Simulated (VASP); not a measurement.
VASP runs on MgTe (space group P6_3mc) share one base input (PBE GGA, plane waves, VASP's PBE PAW potentials (set 64)) and change the settings named in each case.

### KPOINTS
```
Automatic
0
G
4 4 3
0 0 0
```

**INCAR**
```
! general
SYSTEM   =  MgTe
PREC     =  Accurate
ENCUT    =  300   ! plane-wave cut-off (eV)
LREAL    =  .FALSE.
LASPH    =  .TRUE.

! electronic loop
EDIFF    =  1E-6   ! SCF stop (eV)
NELM     =  100
ALGO     =  Normal   ! blocked Davidson
LMAXMIX  =  4

! smearing
ISMEAR   =  -1   ! Fermi-Dirac
SIGMA    =  0.05

! functional
GGA      =  PE

! ions
ISIF     =  2   ! forces and stress, cell fixed

! output
LWAVE    =  .FALSE.
LCHARG   =  .FALSE.
```

File POSCAR:
```
MgTe
1
    4.6838400000     0.0000000000     0.0000000000
   -2.3419200000     4.0563250000     0.0000000000
    0.0000000000     0.0000000000     7.5895410000
Mg Te
2 2
Direct
  0.3333330000   0.6666670000   0.9959900000
  0.6666670000   0.3333330000   0.4959900000
  0.3333330000   0.6666670000   0.3740100000
  0.6666670000   0.3333330000   0.8740100000
```

POTCAR, in this order: Mg Te (PBE.64 set). Program: vasp_std.

| change | E (eV/atom) | P (GPa) |
|---|---|---|
| base run | -3.1889 | -1.35 |
| GGA = PS | ? | ? |
| GGA_COMPAT = .FALSE., LNONCOLLINEAR = .TRUE., LSORBIT = .TRUE., MAGMOM = 0.0 0.0 0.0 0.0 0.0 0.0 0.0 0.0 0.0 0.0 0.0 0.0, program vasp_ncl | -3.2338 | -1.30 |
| KPOINTS 1×1×1 Γ-centred mesh | -1.0972 | 7.52 |

**Question.** Some entries are withheld; supply them.

**Answer.** 
- GGA = PS, E (eV/atom): -3.4201
- GGA = PS, P (GPa): -2.31

Energies of different potentials or functionals have different zeros.

The structure comes from a computed database's MgTe entry; how it stands against other phases isn't given here. The cell was not relaxed at this level.
